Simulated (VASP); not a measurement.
# A slab model of F-CC-F chair under graphene, AA', part 2 of 3

Aim: model F-CC-F chair under graphene, AA' by a slab and find how far its highest filled level lies below the vacuum.

VASP 6.6.1; PBE with D3(BJ); plane waves and PAW (F, C).

So far. Step 2 (Relaxing the slab): The run ended after 34 ionic steps, 0.157 eV below its first step, once forces and stress met EDIFFG = -0.02.

### Step 3. Vacuum level and density of states

A static run writes the electrostatic potential without exchange and correlation (LVHAR), which is flat in the vacuum and gives the level to count from. The dipole correction cancels the field that unlike faces would set up across the vacuum.

Input file INCAR:

```
SYSTEM = C2F
PREC = Normal
ENCUT = 520
EDIFF = 1E-06
NELM = 120
ISMEAR = -1
SIGMA = 0.05
LREAL = .FALSE.
ALGO = Fast
GGA = PE
IVDW = 12
NBANDS = 31
LORBIT = 11
LWAVE = .FALSE.
LCHARG = .TRUE.
IDIPOL = 3
LDIPOL = .TRUE.
DIPOL = 0.5 0.5 0.501
LVHAR = .TRUE.
LVACPOTAV = .TRUE.
LELF = .TRUE.
NEDOS = 1500
```

Input file POSCAR:

```
C2F
1.0
    2.5237872534      0.0000000000      0.0000000000
   -1.2618936267      2.1856638752      0.0000000000
    0.0000000000      0.0000000000     24.1916666667
F C
2 4
Direct
    0.6666666667      0.3333333333      0.3681197779
    0.3333333333      0.6666666667      0.5028427616
    0.6666666667      0.3333333333      0.4252976172
    0.3333333333      0.6666666667      0.4456184115
    0.6666666667      0.3333333333      0.6319885776
    0.0000000000      0.0000000000      0.6319888652
```

Input file KPOINTS:

```
Automatic mesh
0
Gamma
18 18 1
0 0 0
```

The projector-augmented-wave data sets are F and C (PBE family, release 64).

Run with:

```console
> mpirun -np 2 vasp_std
```

Log:

```text
[banner, memory and clock lines left out]
running    2 mpi-ranks, on    1 nodes
 distrk:  each k-point on    2 cores,    1 groups
 distr:  one band on    1 cores,    2 groups

 POSCAR found type information on POSCAR F C
 POSCAR found :  2 types and       6 ions
 LDA part: xc-table for (Slater+PW92), standard interpolation
|                                                                             |
|           W    W    AA    RRRRR   N    N  II  N    N   GGGG   !!!           |
|           W    W   A  A   R    R  NN   N  II  NN   N  G    G  !!!           |
|           W    W  A    A  R    R  N N  N  II  N N  N  G       !!!           |
|           W WW W  AAAAAA  RRRRR   N  N N  II  N  N N  G  GGG   !            |
|           WW  WW  A    A  R   R   N   NN  II  N   NN  G    G                |
|           W    W  A    A  R    R  N    N  II  N    N   GGGG   !!!           |
|                                                                             |
|     The number of bands has been changed from the values supplied in        |
|     The orbitals not found in the WAVECAR file will be initialized with     |
|     random numbers, which is usually adequate. For correlated               |
|     calculations, however, you should redo the groundstate calculation.     |
|     I found NBANDS = 31. Now, NBANDS = 32.                                  |
|                                                                             |

 POSCAR, INCAR and KPOINTS ok, starting setup
 FFT: planning ... GRIDC
 FFT: planning ... GRID_SOFT
 FFT: planning ... GRID
 WAVECAR not read
 entering main loop
       N       E                     dE             d eps       ncg     rms          rms(c)
DAV:   1     0.195638546841E+03    0.19564E+03   -0.13378E+04  2384   0.787E+02
DAV:   2    -0.298622341671E+02   -0.22550E+03   -0.20631E+03  3224   0.216E+02
DAV:   3    -0.452990866405E+02   -0.15437E+02   -0.15287E+02  3064   0.567E+01
DAV:   4    -0.454911387598E+02   -0.19205E+00   -0.19184E+00  3000   0.756E+00
DAV:   5    -0.454941281076E+02   -0.29893E-02   -0.29887E-02  3064   0.881E-01    0.100E+01
RMM:   6    -0.439211878830E+02    0.15729E+01   -0.15785E+00  2756   0.581E+00    0.553E+00
RMM:   7    -0.434792995155E+02    0.44189E+00   -0.85736E-01  3034   0.413E+00    0.177E+00
RMM:   8    -0.434743810689E+02    0.49184E-02   -0.95489E-02  3109   0.151E+00    0.673E-01
RMM:   9    -0.434673678174E+02    0.70133E-02   -0.88591E-03  3036   0.454E-01    0.963E-02
RMM:  10    -0.434672104910E+02    0.15733E-03   -0.74516E-04  3263   0.156E-01    0.488E-02
RMM:  11    -0.434669223053E+02    0.28819E-03   -0.23111E-04  3222   0.779E-02    0.278E-02
RMM:  12    -0.434667295255E+02    0.19278E-03   -0.13944E-04  3272   0.555E-02    0.167E-02
RMM:  13    -0.434666308708E+02    0.98655E-04   -0.67520E-05  3320   0.311E-02    0.134E-02
RMM:  14    -0.434666131748E+02    0.17696E-04   -0.26675E-05  3287   0.159E-02    0.775E-03
RMM:  15    -0.434666879846E+02   -0.74810E-04   -0.12444E-05  3355   0.132E-02    0.458E-03
RMM:  16    -0.434667243225E+02   -0.36338E-04   -0.19257E-06  2869   0.625E-03    0.276E-03
RMM:  17    -0.434668018437E+02   -0.77521E-04   -0.32121E-06  2850   0.639E-03    0.242E-03
RMM:  18    -0.434668300903E+02   -0.28247E-04   -0.12742E-06  2847   0.395E-03    0.123E-03
RMM:  19    -0.434668410542E+02   -0.10964E-04   -0.33763E-07  2850   0.226E-03    0.763E-04
RMM:  20    -0.434668428428E+02   -0.17886E-05   -0.25711E-08  2445   0.983E-04    0.629E-04
RMM:  21    -0.434668439338E+02   -0.10910E-05   -0.49354E-09  2189   0.690E-04    0.614E-04
RMM:  22    -0.434668443474E+02   -0.41361E-06   -0.28046E-09  2133   0.647E-04
|                                                                             |
|           W    W    AA    RRRRR   N    N  II  N    N   GGGG   !!!           |
|           W    W   A  A   R    R  NN   N  II  NN   N  G    G  !!!           |
|           W    W  A    A  R    R  N N  N  II  N N  N  G       !!!           |
|           W WW W  AAAAAA  RRRRR   N  N N  II  N  N N  G  GGG   !            |
|           WW  WW  A    A  R   R   N   NN  II  N   NN  G    G                |
|           W    W  A    A  R    R  N    N  II  N    N   GGGG   !!!           |
|                                                                             |
|     Did not find any points to average over, which means that no vacuum     |
|     field-free region was found. Please increase the size of  your cell     |
|     in the dimension of the dipole correction to obtain accurate            |
|     workfunction values.                                                    |
|                                                                             |

   1 F= -.44026235E+02 E0= -.44025591E+02  d E =-.128777E-02
```

Run time: 32 s. Hardware: 2 MPI ranks of Intel Xeon 6975P-C (Granite Rapids), shared host; peak memory 0.39 GiB; 59 s of CPU time.

Parts of OUTCAR (step 3):

```text
  LATTYP: Found a hexagonal cell.
 ALAT       =     2.5237872534
 C/A-ratio  =     9.5854619418

The static configuration has the point symmetry C_3v.

 Found     37 irreducible k-points:

   k-points           NKPTS =     37   k-points in BZ     NKDIM =     37   number of bands    NBANDS=     32

   ENCUT  =  520.0 eV  38.22 Ry    6.18 a.u.   4.69  4.69 44.98*2*pi/ulx,y,z

   NELECT =      30.0000    total number of electrons

 dipolmoment           0.000000      0.000000     -0.009957 electrons x Angstroem

 E-fermi :  -0.9577

 k-point     1 :       0.0000    0.0000    0.0000
  band No.  band energies     occupation
    ...
     12      -3.9606      2.00000
     13      -3.9606      2.00000
     14      -3.9483      2.00000
     15      -3.9482      2.00000
     16      -0.9884      1.29717
     17       2.9043      0.00000
     18       3.6166      0.00000
     19       3.7871      0.00000
     20       3.7871      0.00000
     21       3.9309      0.00000
    ...

 k-point     2 :       0.0556   -0.0000    0.0000
  band No.  band energies     occupation
    ...
     11      -6.7451      2.00000
     12      -4.2518      2.00000
     13      -4.1712      2.00000
     14      -4.1058      2.00000
     15      -4.0307      2.00000
     16      -0.8123      0.10344
     17       2.9980      0.00000
     18       3.6995      0.00000
     19       3.8355      0.00000
     20       4.0167      0.00000
    ...

 Edisp (eV)   -0.55939

  Total      -0.02247    -0.02247    -0.18107     0.00000     0.00000     0.00000
  in kB      -0.26974    -0.26974    -2.17393     0.00000     0.00000     0.00000
  external pressure =       -0.90 kB  Pullay stress =        0.00 kB

  energy-cutoff  :      520.00
  volume of cell :      133.44
      direct lattice vectors                 reciprocal lattice vectors
     2.523787253  0.000000000  0.000000000     0.396229911  0.228763446  0.000000000
    -1.261893627  2.185663875  0.000000000     0.000000000  0.457526892  0.000000000
     0.000000000  0.000000000 24.191666667     0.000000000  0.000000000  0.041336548

 POSITION                                       TOTAL-FORCE (eV/Angst)
 -----------------------------------------------------------------------------------
      1.26189      0.72855      8.90543         0.000000      0.000000      0.017616
     -0.00000      1.45711     12.16460         0.000000      0.000000     -0.019494
      1.26189      0.72855     10.28866        -0.000000     -0.000000      0.013257
     -0.00000      1.45711     10.78025         0.000000      0.000000     -0.013226
      1.26189      0.72855     15.28886         0.000000      0.000000      0.000859
      0.00000      0.00000     15.28886         0.000000      0.000000      0.000988
 -----------------------------------------------------------------------------------
    total drift:                                0.000005      0.000001     -0.000201

  FREE ENERGIE OF THE ION-ELECTRON SYSTEM (eV)
  ---------------------------------------------------
  free  energy   TOTEN  =       -44.0262347797 eV

  energy  without entropy=      -44.0249470066  energy(sigma->0) =      -44.02559089

 vacuum level on the upper side and lower side of the slab         3.537         3.864

 total charge
# of ion       s       p       d       tot
------------------------------------------
    1        1.755   4.360   0.000   6.115
    2        1.755   4.362   0.000   6.117
    3        0.833   1.684   0.000   2.517
    4        0.834   1.683   0.000   2.517
    5        0.847   1.719   0.000   2.566
    6        0.847   1.719   0.000   2.566
--------------------------------------------------
tot          6.870  15.527   0.000  22.397

[... 3 parts as in an earlier step ...]

[... 6 further parts left out ...]
```

This step gave:

- electronic cycles: 22
- free energy (TOTEN): -44.03 eV
- energy at zero smearing: -44.03 eV
- DOS at the Fermi level: 0.1362 states/eV/cell
- dipole moment: 0, 0, -0.009957 e·Å
- vacuum levels: 3.537, 3.864 eV
- work functions of the upper and lower face: 4.495, 4.822 eV

The density of states has structure finer than the step of the table below, so its rows give means over 1 eV, whole bins alone (the curve runs from -12.0 to 7.92 eV). Peaks (eV: height): total -10.0: 3.81, -7.0: 4.68, -6.4: 4.64, 7.1: 4.21; F s -11.8: 0.138, -10.9: 0.176, -10.0: 0.0863, 5.9: 0.0685; F p -10.0: 1.74, -7.7: 1.66, -7.0: 2.73, -6.4: 2.73; C s -11.8: 0.483, -11.1: 0.268, 5.9: 0.390, 7.1: 0.583; C p -10.0: 0.893, -9.2: 0.976, -5.9: 1.08, -4.6: 0.945.

Means over bins of 0.069 eV. The density of states by energy, zero at the Fermi level; means over each step; values in states/eV/cell:

| energy (eV) | total | F s | F p | C s | C p |
| --- | --- | --- | --- | --- | --- |
| -11 | 1.80 | 0.0741 | 0.615 | 0.164 | 0.491 |
| -10 | 2.46 | 0.0514 | 1.05 | 0.0985 | 0.649 |
| -9 | 1.85 | 0.00898 | 0.587 | 0.0967 | 0.682 |
| -8 | 1.85 | 0.00252 | 0.802 | 0.0724 | 0.496 |
| -7 | 3.33 | 0.00893 | 1.81 | 0.103 | 0.593 |
| -6 | 3.36 | 0.00347 | 1.80 | 0.0591 | 0.732 |
| -5 | 1.83 | 0.00138 | 0.698 | 0.0341 | 0.628 |
| -4 | 1.47 | 5.7e-4 | 0.518 | 0.0119 | 0.565 |
| -3 | 0.708 | 1.1e-4 | 0.0928 | 0.00124 | 0.357 |
| -2 | 0.479 | 3.0e-5 | 5.3e-4 | 0 | 0.237 |
| -1 | 0.123 | 0 | 7.6e-5 | 0 | 0.0626 |
| 0 | 0.107 | 0.00497 | 0.0190 | 1.2e-4 | 0.0316 |
| 1 | 0.414 | 0.0149 | 0.0698 | 9.2e-4 | 0.137 |
| 2 | 1.01 | 0.0206 | 0.122 | 0.00817 | 0.376 |
| 3 | 0.859 | 0.0177 | 0.110 | 0.0119 | 0.314 |
| 4 | 0.675 | 0.0114 | 0.0719 | 0.01000 | 0.210 |
| 5 | 1.65 | 0.0161 | 0.0890 | 0.0921 | 0.439 |
| 6 | 2.80 | 0.0473 | 0.263 | 0.309 | 0.561 |
| 7 | 2.81 | 0.0360 | 0.0962 | 0.273 | 0.551 |

Zero at the Fermi level. Planar average of the electrostatic potential against height:

height (Å), planar average of the electrostatic potential (eV) and a bar from the least value:
```
      0.0        4.7 ##############################
      0.5        4.8 ##############################
      1.0        4.8 ##############################
      1.5        4.8 ##############################
      2.0        4.8 ##############################
      2.5        4.8 ##############################
      3.0        4.8 ##############################
      3.5        4.8 ##############################
      4.0        4.8 ##############################
      4.5        4.8 ##############################
      5.0        4.8 ##############################
      5.5        4.8 ##############################
      6.0        4.8 ##############################
      6.5        4.8 ##############################
      7.0        4.8 ##############################
      7.5        4.8 ##############################
      8.0        4.2 #############################
      8.5       -1.6 #######################
      9.0       -8.2 ###############
      9.5       -3.5 #####################
     10.0      -13.1 #########
     10.5      -21.4 
     11.0      -14.3 ########
     11.5       -3.6 ####################
     12.0       -8.2 ###############
     12.5       -3.3 #####################
     13.0        3.8 #############################
     13.5        4.3 #############################
     14.0        3.6 #############################
     14.5       -0.3 ########################
     15.0      -17.9 ####
     15.5      -19.4 ##
     16.0       -1.6 #######################
     16.5        3.4 ############################
     17.0        4.3 #############################
     17.5        4.5 ##############################
     18.0        4.5 ##############################
     18.5        4.5 ##############################
     19.0        4.5 ##############################
     19.5        4.5 ##############################
     20.0        4.5 ##############################
     20.5        4.5 ##############################
     21.0        4.5 ##############################
     21.5        4.5 ##############################
     22.0        4.5 ##############################
     22.5        4.5 ##############################
     23.0        4.5 ##############################
     23.5        4.5 ##############################
     24.0        4.5 ##############################
```

Density of states in the PAW spheres, an atom over height of the layer and energy from the Fermi level.

Ten even steps from '_' (0.00 states/eV) to '@' (1.19 states/eV), each cell a mean:
```
__________
__________
__________
__________
__________
__________
__________
________..
__________
________..
..____....
..____....
--....--..
--....--::
::____::..
::____::::
**____**::
@@____@@::
%%____##::
@@....@@..
++....++..
++....++::
```
Columns: height of the layer (Å) from 8.9 to 15.3 (not evenly spaced); rows upwards: energy from the Fermi level (eV) from -7.9 to 0.5.

Electrostatic potential energy in the ca plane at fractional y = 0.333, with atoms of F and C within 0.2 Å of it. With pseudopotentials it is smooth inside the atoms' cores, unlike the true potential.

Ten even steps from '0' (-47 eV) to '9' (4 eV), each cell a mean:
```
99999999999999999998567535789999999974479999
99999999999999999993014111789999999851148999
99999999999999999981003050689999999833338999
99999999999999999994125202789999999851158999
99999999999999999998777646789999999985589999
99999999999999999999998876788899999987789999
99999999999999999999998876788899999987789999
99999999999999999999998877788999999987789999
```
Columns run along c (16.0 Å, from fractional 0.07 to 0.73 of the cell; values clipped at the 3rd and 97th percentile), rows up along a (2.5 Å). Atoms in or near the plane, at fractional coordinates: F at (0.37, 0.67), C at (0.43, 0.67), C at (0.63, 0.67).

Valence density in the ca plane at fractional y = 0.333, with atoms of F and C within 0.2 Å of it. It is the smooth field of the valence electrons, not physical close to the nuclei.

Ten steps, logarithmic in the rise over the least value, from '0' (0 e/Å³) to '9' (12 e/Å³), each cell a mean:
```
00000000000000000025654455322210001245542100
00000000000000000037985555311100001245542100
00000000000000000138986555311000001245542100
00000000000000000036875555321110001245542100
00000000000000000014553455322221000235542000
00000000000000000001222244333431000134431000
00000000000000000001111234334431000134431000
00000000000000000002322344323331000234432000
```
Columns run along c (16.0 Å, from fractional 0.07 to 0.73 of the cell), rows up along a (2.5 Å). Atoms in or near the plane, at fractional coordinates: F at (0.37, 0.67), C at (0.43, 0.67), C at (0.63, 0.67).

ELF in the ca plane at fractional y = 0.333, with atoms of F and C within 0.2 Å of it. It is the smooth field of the valence electrons, not physical close to the nuclei.

Ten even steps from '0' (0.00) to '9' (0.84), each cell a mean:
```
00000000000000001369984699611331002589987422
00000000000000002479887436510000003675477532
00000000000000002379779304410000003672157521
00000000000000002379987557510100002686577521
00000000000000000358973599612552002589986412
00000000000000000113421378525884001367875210
00000000000000000000000267536985001356664200
00000000000000000124531488524874001468875310
```
Columns run along c (16.0 Å, from fractional 0.07 to 0.73 of the cell), rows up along a (2.5 Å). Atoms in or near the plane, at fractional coordinates: F at (0.37, 0.67), C at (0.43, 0.67), C at (0.63, 0.67).

The map of layer states is cut here 0.5 eV above the Fermi level, so it leaves out the states above that.

The vacuum level lies 4.49 eV above the Fermi level at the upper face; the two faces differ by 0.33 eV, the step that the slab's dipole of -0.010 e·Å makes.

The program found no field-free point at its default tolerance, but its printed level agrees with the flat part of the planar average.

On this mesh the fine structure of the density of states is sampling noise, and high empty states may be cut by the number of bands.

(Continued in part 3 of 3.)

[Lines on the potential files, build, host, timing and source positions are cut from VASP's logs without a mark.]

[Logs are printed without paths, hosts, clocks, repeated set-up lines and the standing remarks that a program may print on its own settings, such as how far it seeks lower states.]

[Hosts, paths, dates, database ids (printed as entryN), source tags and the programs' standing remarks are cut or masked in the printed files.]

[In band tables of VASP the shares of atoms and orbitals are scaled to a sum of 1 inside the atoms' spheres.]

[Runs that stopped without an error message from VASP are left out.]

[VASP counts the dipole in electrons times Å, so a positive number points the physical dipole along −c.]
